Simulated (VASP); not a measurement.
## NiTe2 (Melonite): magnetic orders

Wanted: the lowest of several collinear orders of NiTe2 (Melonite). The start is a cell from a database of measured crystal structures.

Method: PBEsol, DFT+U (Ni d 6 eV), spin-polarised, from parallel moments; plane waves and PAW (Ni, Te), in the first sound run; inputs show where later runs differ, in VASP 6.6.1.

The database entry behind the starting cell differs from later determinations by our own check (c about 0.7 % long), so it need not match the best structure at ambient conditions.

## (1) The starting structure

Symmetry: P-3m1, No. 164, trigonal system. The conventional cell has a = 3.861 Å, b = 3.861 Å, c = 5.297 Å, α = 90.00°, β = 90.00°, γ = 120.00°. Nearest to Ni lie 6 Te at 2.59 Å. Te has 3 Ni at 2.59 Å nearest. Farther neighbours and most contacts between anions are not listed.

## (2) Magnetic order, 3 atoms, start order ferro

Each run starts from other signs of the moments at the same geometry and cutoff; gentle mixing helps it keep them. Any wave vector in a name is a fraction of the reciprocal vectors of the first cell as typed.

File INCAR:

```
SYSTEM = NiTe2
PREC = Accurate
ENCUT = 350
EDIFF = 1E-06
NELM = 150
ISMEAR = -1
SIGMA = 0.1
LREAL = .FALSE.
ALGO = Normal
GGA = PS
NBANDS = 18
ISPIN = 2
MAGMOM = 2 0 0
LDAU = .TRUE.
LDAUTYPE = 2
LDAUL = 2 -1
LDAUU = 6 0
LDAUJ = 0 0
LDAUPRINT = 1
LASPH = .TRUE.
LMAXMIX = 4
LORBIT = 11
LWAVE = .FALSE.
LCHARG = .TRUE.
KPAR = 4
AMIX = 0.2
BMIX = 1E-04
AMIX_MAG = 0.8
BMIX_MAG = 1E-04
```

File POSCAR:

```
NiTe2
1.0
    3.8610000000      0.0000000000      0.0000000000
   -1.9305000000      3.3437240840      0.0000000000
    0.0000000000      0.0000000000      5.2970000000
Ni Te
1 2
Direct
    0.0000000000      0.0000000000      0.0000000000
    0.3333333333      0.6666666667      0.2500000000
    0.6666666667      0.3333333333      0.7500000000
```

File KPOINTS:

```
Automatic mesh
0
Gamma
8 8 6
0 0 0
```

Potentials, in the order of the species: Ni and Te (PBE family, release 64).

On the command line:

```bash
$ mpirun -np 4 vasp_std
```

The program printed:

```text
[banner, memory and clock lines left out]
running    4 mpi-ranks, on    1 nodes
 distrk:  each k-point on    1 cores,    4 groups
 distr:  one band on    1 cores,    1 groups

 POSCAR found type information on POSCAR NiTe
 POSCAR found :  2 types and       3 ions
|                                                                             |
|               ----> ADVICE to this user running VASP <----                  |
|                                                                             |
|     You enforced a specific xc type in the INCAR file but a different       |
|     [... a line on the potential file left out ...]
|     I HOPE YOU KNOW WHAT YOU ARE DOING!                                     |
|                                                                             |

 LDA part: xc-table for (Slater+PW92), standard interpolation
 POSCAR, INCAR and KPOINTS ok, starting setup
 FFT: planning ... GRIDC
 FFT: planning ... GRID_SOFT
 FFT: planning ... GRID
 WAVECAR not read
 entering main loop
       N       E                     dE             d eps       ncg     rms          rms(c)
DAV:   1     0.970819370131E+02    0.97082E+02   -0.71959E+03  3624   0.830E+02
DAV:   2    -0.380857201858E+01   -0.10089E+03   -0.97274E+02  3942   0.196E+02
DAV:   3    -0.986341539362E+01   -0.60548E+01   -0.59841E+01  4264   0.576E+01
DAV:   4    -0.997681867162E+01   -0.11340E+00   -0.11330E+00  4744   0.776E+00
DAV:   5    -0.997864696720E+01   -0.18283E-02   -0.18282E-02  4358   0.899E-01    0.131E+01
DAV:   6    -0.104560827779E+02   -0.47744E+00   -0.27912E+00  4060   0.279E+01    0.101E+01
DAV:   7    -0.103844453698E+02    0.71637E-01   -0.76184E-01  4478   0.185E+01    0.684E+00
DAV:   8    -0.104357051437E+02   -0.51260E-01   -0.34284E-01  5118   0.873E+00    0.345E+00
DAV:   9    -0.104562463988E+02   -0.20541E-01   -0.23043E-01  4072   0.783E+00    0.205E+00
DAV:  10    -0.104686416488E+02   -0.12395E-01   -0.27269E-02  4998   0.247E+00    0.112E+00
DAV:  11    -0.104735934681E+02   -0.49518E-02   -0.12416E-02  5452   0.120E+00    0.482E-01
DAV:  12    -0.104749155657E+02   -0.13221E-02   -0.62604E-03  5396   0.109E+00    0.274E-01
DAV:  13    -0.104763533301E+02   -0.14378E-02   -0.61396E-03  5504   0.119E+00    0.212E-01
DAV:  14    -0.104772196844E+02   -0.86635E-03   -0.21838E-03  5558   0.571E-01    0.180E-01
DAV:  15    -0.104782405708E+02   -0.10209E-02   -0.27886E-03  5118   0.782E-01    0.157E-01
DAV:  16    -0.104792133528E+02   -0.97278E-03   -0.22065E-02  5112   0.242E+00    0.104E-01
DAV:  17    -0.104796641667E+02   -0.45081E-03   -0.22242E-03  3932   0.350E-01    0.795E-02
DAV:  18    -0.104797150192E+02   -0.50852E-04   -0.86414E-05  4910   0.150E-01    0.240E-02
DAV:  19    -0.104797167371E+02   -0.17179E-05   -0.22836E-05  4212   0.623E-02    0.136E-02
DAV:  20    -0.104797191567E+02   -0.24196E-05   -0.33991E-06  3498   0.325E-02    0.132E-02
DAV:  21    -0.104797169557E+02    0.22010E-05   -0.30882E-05  4624   0.960E-02    0.108E-02
DAV:  22    -0.104797191245E+02   -0.21688E-05   -0.34728E-05  4402   0.880E-02    0.388E-03
DAV:  23    -0.104797190189E+02    0.10555E-06   -0.65579E-06  2484   0.425E-02
   1 F= -.10479719E+02 E0= -.10455701E+02  d E =-.480365E-01  mag=     0.4527
```

Run time: 16 s. Hardware: 4 MPI ranks of AMD EPYC 9R45, shared host; peak memory 0.69 GiB.

The logs omit lines about the potential files and the build; timing stands in the text.

OUTCAR, selected parts (step 2):

```text
ion  position               nearest neighbor table
   1  0.000  0.000  0.000-   2 2.59   3 2.59   2 2.59   3 2.59   3 2.59   2 2.59
   2  0.333  0.667  0.250-   1 2.59   1 2.59   1 2.59   3 3.46   3 3.46   3 3.46   3 3.46   3 3.46
                             3 3.46
   3  0.667  0.333  0.750-   1 2.59   1 2.59   1 2.59   2 3.46   2 3.46   2 3.46   2 3.46   2 3.46
                             2 3.46

  LATTYP: Found a hexagonal cell.
 ALAT       =     3.8610000000
 C/A-ratio  =     1.3719243719

 Subroutine GETGRP returns: Found 12 space group operations
 (whereof 12 operations were pure point group operations)

The static configuration has the point symmetry D_3d.

 Found     50 irreducible k-points:

   k-points           NKPTS =     50   k-points in BZ     NKDIM =     50   number of bands    NBANDS=     18

   dimension x,y,z NGX =    24 NGY =   24 NGZ =   32
   dimension x,y,z NGXF=    48 NGYF=   48 NGZF=   64

   ENCUT  =  350.0 eV  25.72 Ry    5.07 a.u.   5.89  5.89  8.08*2*pi/ulx,y,z

   NELECT =      22.0000    total number of electrons

 k-points in reciprocal lattice and weights: Automatic mesh
   0.00000000  0.00000000  0.00000000       0.003
   0.12500000  0.00000000  0.00000000       0.016
   0.25000000  0.00000000  0.00000000       0.016
   0.37500000 -0.00000000  0.00000000       0.016
   0.50000000  0.00000000  0.00000000       0.008
   0.12500000  0.12500000  0.00000000       0.016
   0.25000000  0.12500000  0.00000000       0.031
   0.37500000  0.12500000  0.00000000       0.031
   0.25000000  0.25000000  0.00000000       0.016
[...]
0.25000000  0.25000000  0.50000000       0.016
   0.37500000  0.25000000  0.50000000       0.016

atom =   1  type =  1  l = 2

 onsite density matrix

spin component  1

  0.9238 -0.0000 -0.0000  0.0262 -0.0000
 -0.0000  0.9089 -0.0000  0.0000  0.0262
 -0.0000 -0.0000  0.9411 -0.0000 -0.0000
  0.0262  0.0000 -0.0000  0.9089 -0.0000
 -0.0000  0.0262 -0.0000 -0.0000  0.9238

spin component  2

  0.8247 -0.0000 -0.0000  0.1601 -0.0000
 -0.0000  0.7164 -0.0000  0.0000  0.1601
 -0.0000 -0.0000  0.9369 -0.0000 -0.0000
  0.1601  0.0000 -0.0000  0.7164 -0.0000
 -0.0000  0.1601 -0.0000 -0.0000  0.8247

 occupancies and eigenvectors

  o =  0.6015  v =  0.0000  0.0000  0.0000  0.0000  0.0000  0.0000 -0.8125  0.0000  0.0000  0.5830      0.0000  0.0000  0.0000  0.0000  0.0000  0.0000  0.0000  0.0000  0.0000  0.0000
  o =  0.6015  v =  0.0000  0.0000  0.0000  0.0000  0.0000  0.5830  0.0000  0.0000 -0.8125  0.0000      0.0000  0.0000  0.0000  0.0000  0.0000  0.0000  0.0000  0.0000  0.0000  0.0000
  o =  0.8892  v = -0.0000  0.7982 -0.0000  0.0000 -0.6024  0.0000  0.0000  0.0000  0.0000  0.0000      0.0000  0.0000  0.0000  0.0000  0.0000  0.0000  0.0000  0.0000  0.0000  0.0000
  o =  0.8892  v = -0.6024 -0.0000  0.0000  0.7982  0.0000  0.0000  0.0000  0.0000  0.0000  0.0000      0.0000  0.0000  0.0000  0.0000  0.0000  0.0000  0.0000  0.0000  0.0000  0.0000
  o =  0.9369  v =  0.0000  0.0000  0.0000  0.0000  0.0000  0.0000 -0.0000 -1.0000 -0.0000 -0.0000      0.0000  0.0000  0.0000  0.0000  0.0000  0.0000  0.0000  0.0000  0.0000  0.0000
  o =  0.9396  v =  0.0000  0.0000  0.0000  0.0000  0.0000  0.0000 -0.5830  0.0000 -0.0000 -0.8125      0.0000  0.0000  0.0000  0.0000  0.0000  0.0000  0.0000  0.0000  0.0000  0.0000
  o =  0.9396  v =  0.0000  0.0000  0.0000  0.0000  0.0000 -0.8125  0.0000  0.0000 -0.5830  0.0000      0.0000  0.0000  0.0000  0.0000  0.0000  0.0000  0.0000  0.0000  0.0000  0.0000
  o =  0.9411  v = -0.0000 -0.0000 -1.0000 -0.0000 -0.0000  0.0000  0.0000  0.0000  0.0000  0.0000      0.0000  0.0000  0.0000  0.0000  0.0000  0.0000  0.0000  0.0000  0.0000  0.0000
  o =  0.9436  v = -0.0000 -0.6024  0.0000 -0.0000 -0.7982  0.0000  0.0000  0.0000  0.0000  0.0000      0.0000  0.0000  0.0000  0.0000  0.0000  0.0000  0.0000  0.0000  0.0000  0.0000
  o =  0.9436  v =  0.7982 -0.0000  0.0000  0.6024 -0.0000  0.0000  0.0000  0.0000  0.0000  0.0000      0.0000  0.0000  0.0000  0.0000  0.0000  0.0000  0.0000  0.0000  0.0000  0.0000

 average (electrostatic) potential at core
       1 -82.4746       2 -86.8109       3 -86.8109

 E-fermi :   7.7739

 spin component 1
 k-point     1 :       0.0000    0.0000    0.0000
  band No.  band energies     occupation
    ...
      4       3.0070      1.00000
      5       3.0070      1.00000
      6       3.9854      1.00000
      7       3.9854      1.00000
      8       4.6870      1.00000
      9       8.2738      0.00670
     10       8.2738      0.00670
     11       8.2797      0.00632
     12       8.2797      0.00632
     13      10.2248      0.00000
    ...

 k-point     2 :       0.1250    0.0000    0.0000
  band No.  band energies     occupation
    ...
      6       3.9329      1.00000
      7       3.9607      1.00000
      8       4.6593      1.00000
      9       6.5975      0.99999
     10       7.2421      0.99512
     11       8.1080      0.03418
     12       9.0699      0.00000
     13       9.9329      0.00000
     14      12.3593      0.00000
     15      13.4978      0.00000
    ...

 k-point     3 :       0.2500    0.0000    0.0000
  band No.  band energies     occupation
    ...
      7       3.9268      1.00000
      8       4.5108      1.00000
      9       5.0544      1.00000
     10       6.2452      1.00000
     11       6.9024      0.99984
     12       9.0393      0.00000
     13       9.4171      0.00000
     14      11.7623      0.00000
     15      14.4652      0.00000
     16      14.5625      0.00000
    ...

 k-point     4 :       0.3750   -0.0000    0.0000
  band No.  band energies     occupation
    ...
      7       3.9942      1.00000
      8       4.3574      1.00000
      9       4.6416      1.00000
     10       5.4532      1.00000
     11       5.6571      1.00000
     12       7.8403      0.33973
     13       9.4749      0.00000
     14      11.1066      0.00000
     15      13.8221      0.00000
     16      13.9436      0.00000
    ...

 k-point     5 :       0.5000    0.0000    0.0000
  band No.  band energies     occupation
    ...
      8       4.2625      1.00000
      9       4.6090      1.00000
     10       4.8114      1.00000
     11       5.0895      1.00000
     12       7.2210      0.99604
     13       9.4694      0.00000
     14      10.8999      0.00000
     15      13.6224      0.00000
     16      13.7068      0.00000
     17      14.1677      0.00000
    ...

 k-point     6 :       0.1250    0.1250    0.0000
  band No.  band energies     occupation
    ...
      6       3.8574      1.00000
      7       3.8667      1.00000
      8       4.5782      1.00000
      9       5.5776      1.00000
     10       5.7911      1.00000
     11       8.3242      0.00406
     12       8.4780      0.00087
     13       9.4299      0.00000
     14      12.8479      0.00000
     15      13.1323      0.00000
    ...

  Total       -1.7512293     -1.7512293     -1.6831944      0.0000000      0.0000000      0.0000000
  in kB      -41.0292328    -41.0292328    -39.4352553      0.0000000      0.0000000      0.0000000
  external PRESSURE =     -40.4979070 kB  Pullay stress =       0.0000000 kB

  energy-cutoff  :      350.00
  volume of cell :       68.38
      direct lattice vectors                 reciprocal lattice vectors
     3.861000000  0.000000000  0.000000000     0.259000259  0.149533869  0.000000000
    -1.930500000  3.343724084  0.000000000     0.000000000  0.299067739  0.000000000
     0.000000000  0.000000000  5.297000000     0.000000000  0.000000000  0.188786105

 POSITION                                       TOTAL-FORCE (eV/Angst)
 -----------------------------------------------------------------------------------
      0.00000      0.00000      0.00000        -0.000000      0.000000      0.000000
     -0.00000      2.22915      1.32425         0.000000      0.000000     -0.191900
      1.93050      1.11457      3.97275        -0.000000     -0.000000      0.191900
 -----------------------------------------------------------------------------------
    total drift:                               -0.000000      0.000000      0.000000

  FREE ENERGIE OF THE ION-ELECTRON SYSTEM (eV)
  ---------------------------------------------------
  free  energy   TOTEN  =       -10.4797190189 eV

  energy  without entropy=      -10.4316825612  energy(sigma->0) =      -10.45570079

 total charge
# of ion       s       p       d       tot
------------------------------------------
    1        0.417   0.467   8.594   9.478
    2        1.403   1.854   0.054   3.312
    3        1.403   1.854   0.054   3.312
--------------------------------------------------
tot          3.224   4.175   8.703  16.102

 magnetization (x)
# of ion       s       p       d       tot
------------------------------------------
    1        0.002  -0.003   0.588   0.587
    2        0.007  -0.058   0.000  -0.050
    3        0.007  -0.058   0.000  -0.050
--------------------------------------------------
tot          0.016  -0.118   0.589   0.486

[... 6 further parts left out ...]
```

The cell holds one magnetic atom, so no antiferromagnetic order fits into it. The k-mesh is coarse for a metal. A U on the itinerant d states of such a compound is hard to justify; it moves the bands at the Fermi level and favours large moments. The PAW data sets were made with PBE, which is usual practice but a small mismatch for other functionals.

Numbers from this step:

```yaml
electronic_cycles: 23
electrons: 22
free_energy_toten: -10.48 eV
energy_at_zero_smearing: -10.46 eV
fermi_energy: 7.774 eV
moment_of_the_cell_from_the_last_line_of_the_log: 0.4527 μB
metallic: yes
```

Spin moment in the PAW sphere by atom:

| atom | spin moment in the PAW sphere (μB) |
| --- | --- |
| Ni1 | 0.587 |
| Te2 | -0.050 |
| Te3 | -0.050 |

Force by atom:

| atom | x (eV/Å) | y (eV/Å) | z (eV/Å) | size |
| --- | --- | --- | --- | --- |
| Ni1 | 0.000 | 0.000 | 0.000 | 0.000 |
| Te2 | 0.000 | 0.000 | -0.192 | 0.192 |
| Te3 | 0.000 | 0.000 | 0.192 | 0.192 |

Spin density in the ac plane at fractional y = 0.000, with atoms of Ni within 0.2 Å of it.

Ten even steps from '0' (0.0 e/Å³) to '9' (1.0 e/Å³), each cell a mean:
```
75100000000026
22000000000012
00000000000000
00000000000000
00000000000000
00000000000000
00000000000000
00000000000000
00000000000000
00000000000000
00000000000000
00000000000000
00000000000000
00000000000000
00000000000000
00000000000000
11000000000001
64100000000025
96100000000037
```
Columns run along a (3.9 Å), rows up along c (5.3 Å). Atoms in or near the plane, at fractional coordinates: Ni at (0.00, 0.00).

Valence density in the ac plane at fractional y = 0.000, with atoms of Ni within 0.2 Å of it. It is the smooth field of the valence electrons, not physical close to the nuclei.

Values in e/Å³, 19 rows by 14 columns, each cell a mean:
```
10  7  2  1  0  0  0  0  0  0  0  1  3  8
 5  3  1  0  0  0  0  0  0  0  0  0  2  3
 1  1  0  0  0  0  0  0  0  0  0  0  0  1
 0  0  0  0  0  0  0  0  0  0  0  0  0  0
 0  0  0  0  0  0  0  0  0  0  0  0  0  0
 0  0  0  0  0  0  0  0  0  0  0  0  0  0
 0  0  0  0  0  0  0  0  0  0  0  0  0  0
 0  0  0  0  0  0  0  0  0  0  0  0  0  0
 0  0  0  0  0  0  0  0  0  0  0  0  0  0
 0  0  0  0  0  0  0  0  0  0  0  0  0  0
 0  0  0  0  0  0  0  0  0  0  0  0  0  0
 0  0  0  0  0  0  0  0  0  0  0  0  0  0
 0  0  0  0  0  0  0  0  0  0  0  0  0  0
 0  0  0  0  0  0  0  0  0  0  0  0  0  0
 0  0  0  0  0  0  0  0  0  0  0  0  0  0
 1  0  0  0  0  0  0  0  0  0  0  0  0  1
 3  2  1  0  0  0  0  0  0  0  0  0  1  2
 9  6  2  1  0  0  0  0  0  0  0  1  3  7
13  9  3  1  0  0  0  0  0  0  0  1  5 10
```
Columns run along a (3.9 Å), rows up along c (5.3 Å). Atoms in or near the plane, at fractional coordinates: Ni at (0.00, 0.00).

The largest moment at the end is 0.59 μB, and the moments of the cell sum to 0.45 μB.

(Part 1 of 4 ends here.)

[Lines on the potential files, build, host, timing and source positions are cut from VASP's logs without a mark.]

[Logs are printed without paths, hosts, clocks, repeated set-up lines and the standing remarks that a program may print on its own settings, such as how far it seeks lower states.]

[Hosts, paths, dates, database ids (printed as entryN), source tags and the programs' standing remarks are cut or masked in the printed files.]

[Runs that stopped without an error message from VASP are left out.]

[In band tables of VASP the shares of atoms and orbitals are scaled to a sum of 1 inside the atoms' spheres.]
